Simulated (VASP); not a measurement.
A 63-atom supercell of ZnS (zinc blende) holds Zn vacancy in charge state +1. It is relaxed twice, with the total moment held at 1 and at 3 μB. Level of theory: PBE GGA, VASP's PBE PAW potentials (set 64) (plane waves; VASP). Numerical set-up: PREC = Normal, LREAL = Auto, ISYM = 0, NELECT = 563.0, EDIFF = 1E-5, 400 eV cut-off, 1×1×1 Γ-centred mesh, Gaussian smearing of 0.050 eV, potentials Zn S.

The cell is charged, with a uniform compensating background. The supercell is sampled at Γ alone, which is coarse: total energies, pressure and levels can be off, energies of defects by several tenths of an eV.

Q: Which spin state lies lower, and by how much?

A: The state with 3 μB lies lower, by 0.06 eV in energies extrapolated to zero smearing. The size is rough: the run at 1 μB ended with partly filled levels, and its smearing term (0.07 eV) is as large as the difference. A 1 μB state with whole occupations was not tried and could change the order.

The cell is a supercell with a defect, built from ZnS (zinc blende).
